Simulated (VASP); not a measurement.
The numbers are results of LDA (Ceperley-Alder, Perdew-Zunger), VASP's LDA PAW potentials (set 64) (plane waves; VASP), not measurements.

VASP input:

### POSCAR
```
ZnF2
1
    4.6396842749     0.0000000000     0.0000000000
   -0.0000000000     4.6396842749     0.0000000000
    0.0000000000     0.0000000000     3.0938285647
Zn F
2 4
Direct
  1.0000000000   1.0000000000   0.0000000000
  0.5000000000   0.5000000000   0.5000000000
  0.3032236721   0.3032236721   0.0000000000
  0.8032236721   0.1967763279   0.5000000000
  0.1967763279   0.8032236721   0.5000000000
  0.6967763279   0.6967763279   1.0000000000
```

### INCAR
```
# general
SYSTEM   = ZnF2
PREC     = Accurate
ENCUT    = 520
LREAL    = .FALSE.   # projection in real space or not
LASPH    = .TRUE.   # aspherical one-centre terms

# electronic loop
EDIFF    = 1E-8
NELM     = 100   # most electronic steps
ALGO     = Normal   # blocked Davidson
LMAXMIX  = 4   # l cut-off of mixed one-centre charges

# smearing
ISMEAR   = 0   # Gaussian
SIGMA    = 0.01   # width (eV)

# ions
IBRION   = 8   # DFPT with symmetry
NSW      = 1

# output
LWAVE    = .FALSE.
LCHARG   = .FALSE.

# other
LEPSILON = .TRUE.
```

### KPOINTS
```
Automatic mesh
0
Gamma
5 5 7
0 0 0
```

POTCAR, in this order: Zn F (LDA.64 set). Program: vasp_std.

Output of the run:

OUTCAR:
```
 ion  position               nearest neighbor table
   1  0.000  0.000  0.000-   3 1.99   6 1.99   5 2.01   4 2.01   4 2.01   5 2.01
   2  0.500  0.500  0.500-   4 1.99   5 1.99   3 2.01   6 2.01   3 2.01   6 2.01
   3  0.303  0.303  0.000-   1 1.99   2 2.01   2 2.01
   4  0.803  0.197  0.500-   2 1.99   1 2.01   1 2.01
   5  0.197  0.803  0.500-   2 1.99   1 2.01   1 2.01
   6  0.697  0.697  0.000-   1 1.99   2 2.01   2 2.01
  LATTYP: Found a simple tetragonal cell.
 ALAT       =     4.6396842749
 C/A-ratio  =     0.6668187707
 Subroutine PRICEL returns:
 Original cell was already a primitive cell.
 Subroutine GETGRP returns: Found 16 space group operations
The static configuration has the point symmetry D_2h.
 The point group associated with its full space group is D_4h.
The dynamic configuration has the point symmetry D_2h.
 Subroutine INISYM returns: Found 16 space group operations
 Subroutine IBZKPT returns following result:
 Found     24 irreducible k-points:

 Following reciprocal coordinates:
            Coordinates               Weight
  0.000000  0.000000  0.000000      1.000000
  0.200000  0.000000  0.000000      4.000000
  0.400000  0.000000  0.000000      4.000000
  0.200000  0.200000  0.000000      4.000000
  0.400000  0.200000  0.000000      8.000000
  0.400000  0.400000  0.000000      4.000000
  0.000000  0.000000  0.142857      2.000000
  0.200000  0.000000  0.142857      8.000000
  0.400000  0.000000  0.142857      8.000000
  0.200000  0.200000  0.142857      8.000000
  0.400000  0.200000  0.142857     16.000000
  0.400000  0.400000  0.142857      8.000000
  0.000000  0.000000  0.285714      2.000000
  0.200000  0.000000  0.285714      8.000000
  0.400000  0.000000  0.285714      8.000000
  0.200000  0.200000  0.285714      8.000000
  0.400000  0.200000  0.285714     16.000000
  0.400000  0.400000  0.285714      8.000000
...
```

**OSZICAR**
```
...
 Linear response to external field, progress :
  Direction:   2
       N       E                     dE             d eps       ncg     rms          rms(c)
RMM:   1    -0.278868166383E+00   -0.27887E+00   -0.60090E-01  3313   0.472E+00
RMM:   2    -0.296639815491E+00   -0.17772E-01   -0.12623E-02  3556   0.102E+00    0.784E-01
RMM:   3    -0.290885969439E+00    0.57538E-02   -0.61813E-03  3549   0.454E-01    0.448E-01
RMM:   4    -0.294732694885E+00   -0.38467E-02   -0.35388E-03  3484   0.420E-01    0.737E-02
RMM:   5    -0.297064406520E+00   -0.23317E-02   -0.61448E-05  3778   0.130E-01    0.239E-02
RMM:   6    -0.297520199625E+00   -0.45579E-03   -0.32991E-05  3783   0.323E-02    0.306E-03
RMM:   7    -0.297557385916E+00   -0.37186E-04   -0.51356E-07  3764   0.651E-03    0.173E-03
RMM:   8    -0.297572083700E+00   -0.14698E-04    0.71009E-08  3772   0.316E-03    0.262E-04
RMM:   9    -0.297573008655E+00   -0.92495E-06    0.96604E-08  3815   0.686E-04    0.125E-04
RMM:  10    -0.297571913069E+00    0.10956E-05    0.10344E-08  3263   0.293E-04    0.333E-05
RMM:  11    -0.297571931385E+00   -0.18317E-07    0.12251E-08  1780   0.136E-04    0.112E-05
RMM:  12    -0.297571864618E+00    0.66768E-07    0.19650E-08  2305   0.149E-04    0.110E-05
RMM:  13    -0.297571907812E+00   -0.43194E-07    0.47071E-09  1344   0.110E-04    0.331E-06
 Linear response to external field, progress :
  Direction:   3
       N       E                     dE             d eps       ncg     rms          rms(c)
RMM:   1    -0.293591213935E+00   -0.29359E+00   -0.60308E-01  2086   0.487E+00
RMM:   2    -0.315434158914E+00   -0.21843E-01   -0.17602E-02  2363   0.100E+00    0.801E-01
RMM:   3    -0.310195757362E+00    0.52384E-02   -0.30472E-03  2255   0.357E-01    0.459E-01
RMM:   4    -0.316511569845E+00   -0.63158E-02   -0.44588E-03  2309   0.451E-01    0.285E-02
RMM:   5    -0.317262908150E+00   -0.75134E-03   -0.24607E-04  2488   0.859E-02    0.941E-03
RMM:   6    -0.317377825733E+00   -0.11492E-03   -0.56140E-06  2469   0.133E-02    0.360E-03
RMM:   7    -0.317323572675E+00    0.54253E-04   -0.39145E-07  2480   0.433E-03    0.158E-03
RMM:   8    -0.317350252163E+00   -0.26679E-04   -0.10239E-07  2430   0.224E-03    0.542E-04
RMM:   9    -0.317345102268E+00    0.51499E-05   -0.29089E-08  2471   0.856E-04    0.125E-04
RMM:  10    -0.317345431630E+00   -0.32936E-06   -0.16196E-08  1886   0.215E-04    0.285E-05
RMM:  11    -0.317345377248E+00    0.54382E-07   -0.16317E-08   951   0.123E-04    0.163E-05
RMM:  12    -0.317345444336E+00   -0.67088E-07   -0.16819E-08   971   0.126E-04    0.170E-06
 Linear response DOF=           4
 Linear response progress:
  Degree of freedom:   1/  4
       N       E                     dE             d eps       ncg     rms          rms(c)
RMM:   1    -0.220881089146E+00   -0.22088E+00   -0.24501E-02  6196   0.294E+00
RMM:   2    -0.215165026842E+00    0.57161E-02   -0.63110E-03  4568   0.836E-01    0.150E-01
RMM:   3    -0.214572039226E+00    0.59299E-03   -0.13027E-03  5375   0.197E-01    0.940E-02
RMM:   4    -0.213941420517E+00    0.63062E-03   -0.15737E-04  5483   0.753E-02    0.428E-02
RMM:   5    -0.213481918877E+00    0.45950E-03   -0.69015E-05  5541   0.489E-02    0.606E-03
RMM:   6    -0.213503924486E+00   -0.22006E-04   -0.18331E-06  5524   0.906E-03    0.224E-03
RMM:   7    -0.213505236708E+00   -0.13122E-05   -0.21006E-06  5545   0.393E-03    0.478E-04
RMM:   8    -0.213507744971E+00   -0.25083E-05   -0.16144E-07  5485   0.586E-04    0.147E-04
RMM:   9    -0.213508076286E+00   -0.33131E-06   -0.15933E-07  5577   0.275E-04    0.314E-05
RMM:  10    -0.213508074961E+00    0.13252E-08   -0.45980E-08  5564   0.864E-05    0.192E-05
 Linear response progress:
  Degree of freedom:   2/  4
       N       E                     dE             d eps       ncg     rms          rms(c)
RMM:   1    -0.214756431030E+00   -0.21476E+00   -0.23782E-02  3968   0.293E+00
RMM:   2    -0.210159777816E+00    0.45967E-02   -0.71336E-03  3086   0.794E-01    0.150E-01
RMM:   3    -0.209728965915E+00    0.43081E-03   -0.74525E-04  3662   0.148E-01    0.889E-02
RMM:   4    -0.208956356243E+00    0.77261E-03   -0.57942E-05  3644   0.496E-02    0.576E-03
RMM:   5    -0.208911306145E+00    0.45050E-04   -0.20107E-06  3668   0.544E-03    0.221E-03
RMM:   6    -0.208896628172E+00    0.14678E-04   -0.52280E-07  3700   0.246E-03    0.322E-04
RMM:   7    -0.208896792868E+00   -0.16470E-06   -0.10193E-07  3568   0.413E-04    0.105E-04
RMM:   8    -0.208896265081E+00    0.52779E-06   -0.43325E-08  3634   0.185E-04    0.223E-05
RMM:   9    -0.208896351594E+00   -0.86513E-07   -0.17998E-08  3662   0.729E-05    0.653E-06
RMM:  10    -0.208896396048E+00   -0.44455E-07   -0.89420E-09  3637   0.538E-05    0.110E-06
RMM:  11    -0.208896388561E+00    0.74875E-08   -0.57012E-09  2672   0.467E-05    0.484E-07
 Linear response progress:
  Degree of freedom:   3/  4
       N       E                     dE             d eps       ncg     rms          rms(c)
RMM:   1    -0.542550881392E+00   -0.54255E+00    0.84640E-01  6518   0.462E+00
RMM:   2    -0.530128375398E+00    0.12423E-01   -0.89941E-03  4236   0.921E-01    0.232E-01
RMM:   3    -0.531325778182E+00   -0.11974E-02   -0.10495E-03  5018   0.237E-01    0.122E-01
RMM:   4    -0.532513759889E+00   -0.11880E-02   -0.27118E-04  4598   0.937E-02    0.197E-02
RMM:   5    -0.532630992363E+00   -0.11723E-03   -0.20498E-05  5207   0.294E-02    0.708E-03
RMM:   6    -0.532565092110E+00    0.65900E-04   -0.22592E-06  4904   0.793E-03    0.211E-03
RMM:   7    -0.532545969470E+00    0.19123E-04   -0.38143E-07  5468   0.311E-03    0.393E-04
RMM:   8    -0.532550302741E+00   -0.43333E-05   -0.88433E-09  5109   0.677E-04    0.204E-04
RMM:   9    -0.532548002442E+00    0.23003E-05    0.45592E-08  4930   0.317E-04    0.308E-05
RMM:  10    -0.532548448297E+00   -0.44585E-06   -0.12557E-09  5051   0.171E-04    0.195E-05
RMM:  11    -0.532548402369E+00    0.45928E-07    0.60529E-09  5294   0.107E-04    0.397E-06
RMM:  12    -0.532548448990E+00   -0.46621E-07    0.11494E-08  5134   0.876E-05    0.142E-06
RMM:  13    -0.532548446351E+00    0.26396E-08    0.19570E-08  4787   0.805E-05    0.486E-07
 Linear response progress:
  Degree of freedom:   4/  4
       N       E                     dE             d eps       ncg     rms          rms(c)
RMM:   1    -0.524728313059E+00   -0.52473E+00    0.95641E-01  6543   0.464E+00
RMM:   2    -0.515236726230E+00    0.94916E-02   -0.97481E-03  4366   0.936E-01    0.187E-01
RMM:   3    -0.516500925616E+00   -0.12642E-02   -0.85832E-04  5256   0.204E-01    0.106E-01
RMM:   4    -0.517847911074E+00   -0.13470E-02   -0.20928E-04  4540   0.858E-02    0.134E-02
RMM:   5    -0.517881685271E+00   -0.33774E-04   -0.11235E-05  5667   0.198E-02    0.380E-03
RMM:   6    -0.517792662525E+00    0.89023E-04   -0.96081E-07  4713   0.631E-03    0.591E-04
RMM:   7    -0.517798748413E+00   -0.60859E-05   -0.94584E-08  5621   0.158E-03    0.272E-04
RMM:   8    -0.517797989450E+00    0.75896E-06   -0.20514E-09  5705   0.312E-04    0.391E-05
RMM:   9    -0.517797358287E+00    0.63116E-06   -0.67254E-09  5102   0.117E-04    0.180E-05
RMM:  10    -0.517797689344E+00   -0.33106E-06   -0.71847E-09  5348   0.108E-04    0.341E-06
RMM:  11    -0.517797695392E+00   -0.60477E-08   -0.69169E-09  5566   0.791E-05    0.234E-06
 Linear response finished
```

File OUTCAR:
```
------------------------ aborting loop because EDIFF is reached ----------------------------------------

 HEAD OF MICROSCOPIC STATIC DIELECTRIC TENSOR (INDEPENDENT PARTICLE, excluding Hartree and local field effects)
 ------------------------------------------------------
           2.618084     0.000000     0.000000
           0.000000     2.618084     0.000000
           0.000000     0.000000     2.718127
 ------------------------------------------------------

 MACROSCOPIC STATIC DIELECTRIC TENSOR (including local field effects in DFT)
 ------------------------------------------------------
           2.548347     0.000000     0.000000
          -0.000000     2.548347     0.000000
           0.000000     0.000000     2.653722
 ------------------------------------------------------

 PIEZOELECTRIC TENSOR (including local field effects)  for field in x, y, z        (e  Angst)
          XX          YY          ZZ          XY          YZ          ZX
  --------------------------------------------------------------------------------
  x     0.00000     0.00000     0.00000     0.00000     0.00000     0.00000
  y     0.00000     0.00000     0.00000     0.00000     0.00000     0.00000
  z     0.00000     0.00000     0.00000     0.00000     0.00000     0.00000

 PIEZOELECTRIC TENSOR (including local field effects)  for field in x, y, z        (C/m^2)
          XX          YY          ZZ          XY          YZ          ZX
  --------------------------------------------------------------------------------
  x     0.00000     0.00000     0.00000     0.00000     0.00000     0.00000
  y     0.00000     0.00000     0.00000     0.00000     0.00000     0.00000
  z     0.00000     0.00000     0.00000     0.00000     0.00000     0.00000

 BORN EFFECTIVE CHARGES (including local field effects) (in |e|, cummulative output)
 ---------------------------------------------------------------------------------
 ion    1
    1     2.20683     0.14928     0.00000
    2     0.14928     2.20683     0.00000
    3     0.00000     0.00000     2.39054
 ion    2
    1     2.20683    -0.14928     0.00000
    2    -0.14928     2.20683     0.00000
    3     0.00000     0.00000     2.39054
 ion    3
    1    -1.10342    -0.39571     0.00000
    2    -0.39571    -1.10342     0.00000
    3     0.00000     0.00000    -1.19527
 ion    4
    1    -1.10342     0.39571     0.00000
    2     0.39571    -1.10342     0.00000
    3     0.00000     0.00000    -1.19527
 ion    5
    1    -1.10342     0.39571     0.00000
    2     0.39571    -1.10342     0.00000
    3     0.00000     0.00000    -1.19527
 ion    6
    1    -1.10342    -0.39571     0.00000
    2    -0.39571    -1.10342     0.00000
    3     0.00000     0.00000    -1.19527

   1 f  =   16.034696 THz   100.748968 2PiTHz  534.859897 cm-1    66.314146 meV
             X         Y         Z           dx          dy          dz
      0.000000  0.000000  0.000000    -0.000000   -0.000000    0.000000
      2.319842  2.319842  1.546914    -0.000000   -0.000000    0.000000
      1.406862  1.406862  0.000000     0.353553    0.353553    0.000000
      3.726704  0.912980  1.546914    -0.353553    0.353553    0.000000
      0.912980  3.726704  1.546914     0.353553   -0.353553    0.000000
      3.232822  3.232822  0.000000    -0.353553   -0.353553   -0.000000

   2 f  =   12.388571 THz    77.839688 2PiTHz  413.238251 cm-1    51.234990 meV
             X         Y         Z           dx          dy          dz
      0.000000  0.000000  0.000000     0.255386    0.066797   -0.000000
      2.319842  2.319842  1.546914     0.249531    0.038801    0.000000
      1.406862  1.406862  0.000000    -0.316582   -0.439466    0.000000
      3.726704  0.912980  1.546914    -0.153315    0.341192   -0.000000
      0.912980  3.726704  1.546914    -0.153315    0.341192    0.000000
      3.232822  3.232822  0.000000    -0.316582   -0.439466   -0.000000

   3 f  =   12.388571 THz    77.839688 2PiTHz  413.238251 cm-1    51.234990 meV
             X         Y         Z           dx          dy          dz
      0.000000  0.000000  0.000000    -0.038801    0.249531    0.000000
      2.319842  2.319842  1.546914    -0.066797    0.255386    0.000000
      1.406862  1.406862  0.000000    -0.341192   -0.153315   -0.000000
      3.726704  0.912980  1.546914     0.439466   -0.316582   -0.000000
      0.912980  3.726704  1.546914     0.439466   -0.316582    0.000000
      3.232822  3.232822  0.000000    -0.341192   -0.153315   -0.000000

   4 f  =   11.384301 THz    71.529670 2PiTHz  379.739391 cm-1    47.081663 meV
             X         Y         Z           dx          dy          dz
      0.000000  0.000000  0.000000     0.000000   -0.000000    0.305156
      2.319842  2.319842  1.546914     0.000000   -0.000000   -0.305156
      1.406862  1.406862  0.000000    -0.000000   -0.000000    0.451043
      3.726704  0.912980  1.546914    -0.000000    0.000000   -0.451043
      0.912980  3.726704  1.546914     0.000000   -0.000000   -0.451043
      3.232822  3.232822  0.000000    -0.000000    0.000000    0.451043

   5 f  =   10.828202 THz    68.035601 2PiTHz  361.189947 cm-1    44.781826 meV
             X         Y         Z           dx          dy          dz
      0.000000  0.000000  0.000000    -0.000000   -0.000000    0.000000
      2.319842  2.319842  1.546914     0.000000   -0.000000    0.000000
      1.406862  1.406862  0.000000     0.353553    0.353553    0.000000
      3.726704  0.912980  1.546914     0.353553   -0.353553   -0.000000
      0.912980  3.726704  1.546914    -0.353553    0.353553   -0.000000
      3.232822  3.232822  0.000000    -0.353553   -0.353553    0.000000

   6 f  =    9.510646 THz    59.757153 2PiTHz  317.241013 cm-1    39.332855 meV
             X         Y         Z           dx          dy          dz
      0.000000  0.000000  0.000000     0.000000   -0.000000    0.426711
      2.319842  2.319842  1.546914    -0.000000   -0.000000    0.426711
      1.406862  1.406862  0.000000    -0.000000   -0.000000   -0.398696
      3.726704  0.912980  1.546914    -0.000000    0.000000   -0.398696
      0.912980  3.726704  1.546914    -0.000000   -0.000000   -0.398696
      3.232822  3.232822  0.000000     0.000000   -0.000000   -0.398696
...
```
(Selected blocks of OUTCAR.)

The compound is ZnF2 in the rutile structure. It was relaxed first.
